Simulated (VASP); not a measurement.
These are PBE GGA with D3 dispersion (Becke-Johnson damping), VASP's PBE PAW potentials (set 64) (plane waves; VASP) values and carry that method's errors.

VASP ran on this input.

File POSCAR:
```
Sb
1
    3.8834990811    -2.1647585510    -0.0303914902
    3.8834990811     2.1647585510    -0.0303914902
    2.7046629929     0.0000000000     3.5289467171
Sb
2
Direct
  0.2360499600   0.2360499600   0.2360499600
  0.7639500400   0.7639500400   0.7639500400
```

**INCAR**
```
ICHARG = 11
ISMEAR = 0   # Gaussian
ENCUT = 520
LASPH = T   # aspherical one-centre terms
LMAXMIX = 4
ALGO = Normal   # blocked Davidson
EDIFF = 1E-7   # SCF stop (eV)
SIGMA = 0.05   # width (eV)
LORBIT = 11   # lm-projected
IVDW = 12   # D3, Becke-Johnson
PREC = Accurate
LCHARG = F
LWAVE = F
LREAL = F
SYSTEM = Sb
NELM = 100
GGA = PE   # PBE
```

File KPOINTS:
```
k-points along high-symmetry lines
12
Line-mode
Reciprocal
  0.000000   0.000000   0.000000 ! GAMMA
 -0.500000  -0.500000  -0.500000 ! T

 -0.500000  -0.500000  -0.500000 ! T
 -0.239794  -0.760206  -0.500000 ! H_2

  0.239793  -0.500000  -0.239793 ! H_0
 -0.000000  -0.500000  -0.000000 ! L

 -0.000000  -0.500000  -0.000000 ! L
  0.000000   0.000000   0.000000 ! GAMMA

  0.000000   0.000000   0.000000 ! GAMMA
  0.369897  -0.369897   0.000000 ! S_0

 -0.000000  -0.630103  -0.369897 ! S_2
  0.000000  -0.500000  -0.500000 ! F

  0.000000  -0.500000  -0.500000 ! F
  0.000000   0.000000   0.000000 ! GAMMA
```

POTCAR, in this order: Sb (PBE.64 set). Program: vasp_std. Read from the step before: CHGCAR.

Output of the run:

OUTCAR:
```
 ion  position               nearest neighbor table
   1  0.236  0.236  0.236-   2 2.93   2 2.93   2 2.93   2 3.29   2 3.29   2 3.29
   2  0.764  0.764  0.764-   1 2.93   1 2.93   1 2.93   1 3.29   1 3.29   1 3.29
  LATTYP: Found a trigonal (rhomboedric) cell.
 ALAT       =     4.4461970649
 COS(alpha) =     0.5258981796
 Subroutine PRICEL returns:
 Original cell was already a primitive cell.
 Subroutine GETGRP returns: Found 12 space group operations
The static configuration has the point symmetry D_3d.
The dynamic configuration has the point symmetry D_3d.
 Subroutine INISYM returns: Found 12 space group operations
   k-points           NKPTS =     84   k-points in BZ     NKDIM =     84   number of bands    NBANDS=      9
   number of dos      NEDOS =    301   number of ions     NIONS =      2
   total plane-waves  NPLWV =  46656
   dimension x,y,z NGX =    36 NGY =   36 NGZ =   36
   dimension x,y,z NGXF=    72 NGYF=   72 NGZF=   72
   ions per type =               2
   PREC   = accura    normal or accurate (medium, high low for compatibility)
   ISTART =      0    job   : 0-new  1-cont  2-samecut
   ICHARG =     11    charge: 1-file 2-atom 10-const
   ISPIN  =      1    spin polarized calculation?
   LNONCOLLINEAR =      F non collinear calculations
   LSORBIT =      F    spin-orbit coupling
   INIWAV =      1    electr: 0-lowe 1-rand  2-diag
   ENCUT  =  520.0 eV  38.22 Ry    6.18 a.u.   8.27  8.27  8.27*2*pi/ulx,y,z
   NELM   =    100;   NELMIN=  2; NELMDL= -5     # of ELM steps
   EDIFF  = 0.1E-06   stopping-criterion for ELM
   LREAL  =      F    real-space projection
   NLSPLINE    = F    spline interpolate recip. space projectors
   LMAXMIX     =    4 max onsite mixed and CHGCAR
   VOSKOWN=      0    Vosko Wilk Nusair interpolation
   EDIFFG = 0.1E-05   stopping-criterion for IOM
   NSW    =      0    number of steps for IOM
   NBLOCK =      1;   KBLOCK =      1    inner block; outer block
   IBRION =     -1    ionic relax: 0-MD 1-quasi-New 2-CG
   NFREE  =      0    steps in history (QN), initial steepest desc. (CG)
   ISIF   =      2    stress and relaxation
   ISYM   =      2    0-nonsym 1-usesym 2-fastsym
   TEIN   =    0.0    initial temperature
...
```

### OSZICAR
```
       N       E                     dE             d eps       ncg     rms          rms(c)
DAV:   1     0.416133657528E+02    0.41613E+02   -0.36523E+03  1512   0.861E+02
DAV:   2    -0.449915883600E+01   -0.46113E+02   -0.44926E+02  2193   0.124E+02
DAV:   3    -0.606270096675E+01   -0.15635E+01   -0.15216E+01  1899   0.281E+01
DAV:   4    -0.607536844392E+01   -0.12667E-01   -0.12663E-01  1942   0.284E+00
DAV:   5    -0.607545847943E+01   -0.90036E-04   -0.90032E-04  1798   0.239E-01
DAV:   6    -0.607545974795E+01   -0.12685E-05   -0.12681E-05  1908   0.239E-02
DAV:   7    -0.607545977488E+01   -0.26934E-07   -0.27802E-07  1902   0.287E-03
   1 F= -.70324671E+01 E0= -.70321461E+01  d E =-.642059E-03
```

### OUTCAR
```
 val. band max:        7.1412660838   @ k =  -0.4763  -0.5237  -0.5000

 cond. band min:       7.2099219413   @ k =  -0.4763  -0.5237  -0.5000



 k-point     1 :       0.0000    0.0000    0.0000
  band No.  band energies     occupation
      1      -5.3350      2.00000
      2       2.6915      2.00000
      3       5.4445      2.00000
      4       5.5587      2.00000
      5       5.5587      2.00000
      6       9.7334      0.00000
      7      10.2163      0.00000
      8      10.2163      0.00000
      9      12.3286      0.00000

 k-point     2 :      -0.0455   -0.0455   -0.0455
  band No.  band energies     occupation
      1      -5.3148      2.00000
      2       2.5605      2.00000
      3       5.5357      2.00000
      4       5.5629      2.00000
      5       5.5629      2.00000
      6       9.7073      0.00000
      7      10.1327      0.00000
      8      10.1327      0.00000
      9      12.3524      0.00000

 k-point     3 :      -0.0909   -0.0909   -0.0909
  band No.  band energies     occupation
      1      -5.2542      2.00000
      2       2.2179      2.00000
      3       5.5760      2.00000
      4       5.5760      2.00000
      5       5.7581      2.00000
      6       9.6323      0.00000
      7       9.9047      0.00000
      8       9.9047      0.00000
      9      12.2639      0.00000

 k-point     4 :      -0.1364   -0.1364   -0.1364
  band No.  band energies     occupation
      1      -5.1538      2.00000
      2       1.7521      2.00000
      3       5.5992      2.00000
      4       5.5992      2.00000
      5       6.0228      2.00000
      6       9.5145      0.00000
      7       9.5826      0.00000
      8       9.5826      0.00000
      9      12.1428      0.00000

 k-point     5 :      -0.1818   -0.1818   -0.1818
  band No.  band energies     occupation
      1      -5.0145      2.00000
      2       1.2265      2.00000
      3       5.6346      2.00000
      4       5.6346      2.00000
...
```

The density is held fixed in this step, so its total energy and stress have no physical meaning. Unless said otherwise, spin-orbit coupling is left out, though it shifts the bands of the heavy elements here.

The compound is Sb in the a7 structure. It was relaxed first. Antimony is a semimetal: the band edges printed above come only from the sampled points of this path, so the small distance between them is not a true band gap.
